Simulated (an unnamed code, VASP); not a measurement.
# Cross-check of Mg3SiO between VASP and the unnamed code, part 3 of 3

One calculation is typed for both programs; each brings its own data sets. How far apart do they land? The cell is generated by rule, not measured, and may not be a known phase. The cell is taken from a series of runs on this material, whose earlier steps may have relaxed, scaled, displaced or heated it; both programs get it as it stands.

VASP 6.6.1 and the unnamed code.

So far: VASP: relaxation of cell and atoms, PBEsol, pair 1; the unnamed code: relaxation of cell and atoms, PBEsol, pair 1; Side by side; the unnamed code: relaxation of cell and atoms, PBEsol, pair 2; VASP: relaxation of cell and atoms, PBEsol, pair 2; Comparison.

The structure was built from a prototype and need not be the compound's stable phase.

**8. The unnamed code: relaxation of cell and atoms, PBEsol, pair 3**

Level of this step: the unnamed code beside VASP: Kohn-Sham DFT, plane waves, PBEsol (unnamed code).

The relaxed volume is the usual yardstick between codes: in a stiff, nearly cubic crystal its relative difference is about their pressure difference at one cell divided by the bulk modulus. This pair takes another cell of the material, with 20 atoms against 10 for the pair before.

The cell is taken from a series of runs on this material, whose earlier steps may have relaxed, scaled, displaced or heated it; both programs get it as it stands.

Contents of input.yaml:

```yaml
crystal:
  lattice:
    - [0.0, -4.1890907208, -4.1890907208]
    - [0.0, -4.1890907208, 4.1890907208]
    - [-8.3781814416, -4.1890907208, 0.0]
  atoms:
    - { symbol: Si, position: [0.75, 0.75, 0.5] }
    - { symbol: Si, position: [0.25, 0.25, 0.5] }
    - { symbol: Si, position: [0.5, 0.5, 0.0] }
    - { symbol: Si, position: [0.0, 0.0, 0.0] }
    - { symbol: O, position: [0.375, 0.875, 0.25] }
    - { symbol: O, position: [0.875, 0.375, 0.25] }
    - { symbol: O, position: [0.125, 0.625, 0.75] }
    - { symbol: O, position: [0.625, 0.125, 0.75] }
    - { symbol: Mg, position: [0.6512586817, 0.6512586817, 0.25] }
    - { symbol: Mg, position: [0.0987413183, 0.0987413183, 0.25] }
    - { symbol: Mg, position: [0.3487413183, 0.3487413183, 0.75] }
    - { symbol: Mg, position: [0.9012586817, 0.9012586817, 0.75] }
    - { symbol: Mg, position: [0.5987413183, 0.1512586817, 0.25] }
    - { symbol: Mg, position: [0.1512586817, 0.5987413183, 0.25] }
    - { symbol: Mg, position: [0.4012586817, 0.8487413183, 0.75] }
    - { symbol: Mg, position: [0.8487413183, 0.4012586817, 0.75] }
    - { symbol: Mg, position: [0.25, 0.75, 0.5] }
    - { symbol: Mg, position: [0.75, 0.25, 0.5] }
    - { symbol: Mg, position: [0.0, 0.5, 0.0] }
    - { symbol: Mg, position: [0.5, 0.0, 0.0] }
kpoints:
  mp_grid: { grid: [6, 6, 6] }
hamiltonian:
  xc: pbesol
  pseudopotentials: { kind: paw, paw: { folder: soft_1 }, xc_functional: pbe }
scf:
  occupations: { method: methfessel_paxton, width: 0.2 }
output:
  forces: true
  stress: true
  eigenvalues: true
relax:
  adjacent_minimum: "off"
  f_tol: 0.002
  max_steps: 120
  cell: { stress_tol: 0.03 }
```

Run with:

```bash
$ dft run input.yaml --threads 8 --pin off --max-ram 16384MiB --backend cpu --events-out ev --progress --plain --runs-dir out
```

Numbers of over 12 decimals in the logs are rounded to 6 here.

The log of the run:

```text
[...]
Crystal: 20 atoms, lattice volume = 294.049 Å³
Basis set: ecut = 420 eV, 5713 PW (Γ), exchange–correlation on 80×80×128 points (8 copies of the dense FFT grid, shifted against one another)
Bands: 100, of which v1, the nominal top of the filled ones, is band 80 counted from 1 (79 counted from 0)
Symmetry: 16 space group operations
[...]
k-points: 30 of 216
[...]
- { symbol: Mg, position: [0.599311, 0.150780, 0.249908] }
    - { symbol: Mg, position: [0.150780, 0.599311, 0.249908] }
    - { symbol: Mg, position: [0.400689, 0.849220, 0.750092] }
    - { symbol: Mg, position: [0.849220, 0.400689, 0.750092] }
    - { symbol: Mg, position: [0.250000, 0.750000, 0.5] }
    - { symbol: Mg, position: [0.750000, 0.250000, 0.5] }
    - { symbol: Mg, position: [0.0, 0.5, 0] }
    - { symbol: Mg, position: [0.5, 0.0, 0] }
[key lines of the parts left out:]
SCF converged after 6 iterations
Free energy (F): -27684.632197 eV
Fermi energy:    8.616131 eV
P = ⅓ Tr σ = 0.0033 GPa (0.033 kbar)
```

Elapsed: 39 s, on 8 threads of Arm Neoverse V2, shared host; peak memory 1.7 GiB.

**9. VASP: relaxation of cell and atoms, PBEsol, pair 3**

The same cell, functional, mesh and smearing now go to VASP, with its own data sets.

Contents of INCAR:

```
SYSTEM = Mg3SiO
PREC = Accurate
ENCUT = 600
EDIFF = 1E-07
NELM = 120
ISMEAR = 1
SIGMA = 0.2
LREAL = .FALSE.
ALGO = Normal
GGA = PS
NBANDS = 52
LORBIT = 11
LWAVE = .FALSE.
LCHARG = .FALSE.
ISIF = 3
IBRION = 2
NSW = 80
EDIFFG = -0.005
LASPH = .TRUE.
GGA_COMPAT = .FALSE.
NELMIN = 4
KPAR = 4
```

Contents of POSCAR:

```
Mg3SiO
1.0
    0.0000000000     -4.1890910000     -4.1890910000
    0.0000000000     -4.1890910000      4.1890910000
   -8.3781810000     -4.1890910000      0.0000000000
Si O Mg
4 4 12
Direct
    0.7499997613      0.7499998807      0.5000002387
    0.2499997613      0.2499998807      0.5000002387
    0.4999997613      0.4999998807      0.0000002387
    0.9999997613      0.9999998807      0.0000002387
    0.3749997762      0.8749998956      0.2500002089
    0.8749997762      0.3749998956      0.2500002089
    0.1249997464      0.6249998658      0.7500002685
    0.6249997464      0.1249998658      0.7500002685
    0.6512584860      0.6512586054      0.2500002089
    0.0987410664      0.0987411858      0.2500002089
    0.3487410366      0.3487411560      0.7500002685
    0.9012584562      0.9012585756      0.7500002685
    0.5987410664      0.1512586054      0.2500002089
    0.1512584860      0.5987411858      0.2500002089
    0.4012584562      0.8487411560      0.7500002685
    0.8487410366      0.4012585756      0.7500002685
    0.2499997613      0.7499998807      0.5000002387
    0.7499997613      0.2499998807      0.5000002387
    0.9999997613      0.4999998807      0.0000002387
    0.4999997613      0.9999998807      0.0000002387
```

Contents of KPOINTS:

```
Automatic mesh
0
Gamma
6 6 6
0 0 0
```

Potentials, in the order of the species: Si, O and Mg (PBE family, release 64).

Run with:

```bash
$ mpirun -np 4 vasp_std
```

The log of the run:

```text
[banner, memory and clock lines left out]
running    4 mpi-ranks, on    1 nodes
[...]
|                                                                             |
|               ----> ADVICE to this user running VASP <----                  |
|                                                                             |
|     You have a (more or less) 'large supercell' and for larger cells it     |
|     might be more efficient to use real-space projection operators.         |
|     Therefore, try LREAL= Auto in the INCAR file.                           |
|     Mind: For very accurate calculation, you might also keep the            |
|     reciprocal projection scheme (i.e. LREAL=.FALSE.).                      |
|                                                                             |

 [... a notice as in an earlier step ...]

 LDA part: xc-table for (Slater+PW92), standard interpolation
 POSCAR, INCAR and KPOINTS ok, starting setup
[...]
entering main loop
[...]
DAV:  13    -0.856168913910E+02   -0.35341E-05   -0.30109E-05  3780   0.183E-02    0.763E-03
DAV:  14    -0.856168909430E+02    0.44799E-06   -0.33048E-06  4232   0.823E-03    0.296E-03
DAV:  15    -0.856168908444E+02    0.98602E-07   -0.64183E-07  3000   0.379E-03
   1 F= -.85616891E+02 E0= -.85617311E+02  d E =-.856169E+02
[... from here on, the cycles between the ionic steps are left out ...]
   2 F= -.85620187E+02 E0= -.85620794E+02  d E =-.329631E-02
   9 F= -.85621179E+02 E0= -.85621897E+02  d E =-.119202E-03
  10 F= -.85621284E+02 E0= -.85621992E+02  d E =-.224176E-03
  11 F= -.85621371E+02 E0= -.85622059E+02  d E =-.310833E-03
  12 F= -.85621416E+02 E0= -.85622094E+02  d E =-.454392E-04
  13 F= -.85621515E+02 E0= -.85622158E+02  d E =-.143689E-03
  14 F= -.85621545E+02 E0= -.85622118E+02  d E =-.174252E-03
  15 F= -.85621558E+02 E0= -.85622150E+02  d E =-.186967E-03
  16 F= -.85621625E+02 E0= -.85622202E+02  d E =-.668892E-04
  17 F= -.85621684E+02 E0= -.85622224E+02  d E =-.125965E-03
  18 F= -.85621683E+02 E0= -.85622218E+02  d E =-.124914E-03
  19 F= -.85621706E+02 E0= -.85622238E+02  d E =-.234930E-04
 trial-energy change:   -0.000023  1 .order   -0.000025   -0.000033   -0.000017
 step:   2.2980(harm=  2.2980)  dis= 0.00188  next Energy=   -85.621717 (dE=-0.345E-04)
 reached required accuracy - stopping structural energy minimisation
```

Parts of OUTCAR (step 9):

```text
  Total        0.0323161      0.0038052      0.0038052      0.0000000      0.0000000      0.0000000
  in kB        0.1763176      0.0207611      0.0207611      0.0000000      0.0000000      0.0000000
  external PRESSURE =       0.0726133 kB  Pullay stress =       0.0000000 kB

 POSITION                                       TOTAL-FORCE (eV/Angst)
 -----------------------------------------------------------------------------------
     -4.20202     -8.35965      0.00000        -0.000000      0.000000     -0.000000
     -4.20202     -4.17982      0.00000        -0.000000      0.000000     -0.000000
     -0.00000     -4.17982      0.00000        -0.000000      0.000000     -0.000000
     -0.00000     -8.35965      0.00000        -0.000000      0.000000     -0.000000
     -2.09989     -6.26974      2.08991        -0.003365     -0.000000     -0.000000
     -2.09989     -6.26974     -2.08991        -0.003365     -0.000000     -0.000000
     -6.30414     -6.26974      2.08991         0.003365      0.000000     -0.000000
     -6.30414     -6.26974     -2.08991         0.003365     -0.000000      0.000000
     -2.09969     -6.45802      0.00000        -0.003355     -0.000241     -0.000000
     -2.09969     -1.90163      0.00000        -0.003355      0.000241     -0.000000
     -6.30434     -6.08145      0.00000         0.003355      0.000241     -0.000000
     -6.30434    -10.63784      0.00000         0.003355     -0.000241      0.000000
     -2.09969     -4.17982     -1.90163        -0.003355     -0.000000      0.000241
     -2.09969     -4.17982      1.90163        -0.003355     -0.000000     -0.000241
[...]
-----------------------------------------------------------------------------------
    total drift:                                0.004884     -0.000671     -0.000610

  FREE ENERGIE OF THE ION-ELECTRON SYSTEM (eV)
  ---------------------------------------------------
  free  energy   TOTEN  =       -85.6217062464 eV

  energy  without entropy=      -85.6233015778  energy(sigma->0) =      -85.62223802

[... 1 part as in an earlier step ...]

[... 3 further parts left out ...]
[key lines of the parts left out:]
E-fermi :   5.4619
```

**10. Comparison**

What differs besides the data sets and the points named for the pairs above, as far as they apply: the data sets hold 160 valence electrons in the unnamed code (on its PAW soft_1 files) and 64 in VASP. Total energies have different zeros and are not compared.

Both answers:

| quantity | unnamed code | VASP | difference |
| --- | --- | --- | --- |
| volume (Å³) | 294.76 | 293.65 | +0.38 % |
| edge a after relaxation, in the typed setting (Å) | 5.916 | 5.911 | +0.08 % |
| edge c after relaxation, in the typed setting (Å) | 9.404 | 9.386 | +0.19 % |

**11. Results**

- difference in volume (relaxation of cell and atoms, PBEsol, pair 1): 0.32 %
- difference in volume (relaxation of cell and atoms, PBEsol, pair 2): 0.35 %
- difference in volume (relaxation of cell and atoms, PBEsol, pair 3): 0.38 %

What this shows: The difference in volume is 0.38 % (relaxation of cell and atoms, PBEsol, pair 3), within the 1.2 % picked in this series as the mark of a large difference, as far as the stopping tolerances let one tell. The data sets hold unlike numbers of valence electrons (80 in the unnamed code and 32 in VASP and 160 in the unnamed code and 64 in VASP), so part of the differences may come from the potentials. 1 further pair of this series is not shown here. How closely two codes agree says nothing of how well the functional describes the real material.

[Lines on the potential files, build, host, timing and source positions are cut from VASP's logs without a mark.]

[Logs are printed without paths, hosts, clocks, repeated set-up lines and the standing remarks that a program may print on its own settings, such as how far it seeks lower states.]

[Hosts, paths, dates, database ids (printed as entryN), source tags and the programs' standing remarks are cut or masked in the printed files.]

[VASP runs that did not converge can be left out without a line of their own.]
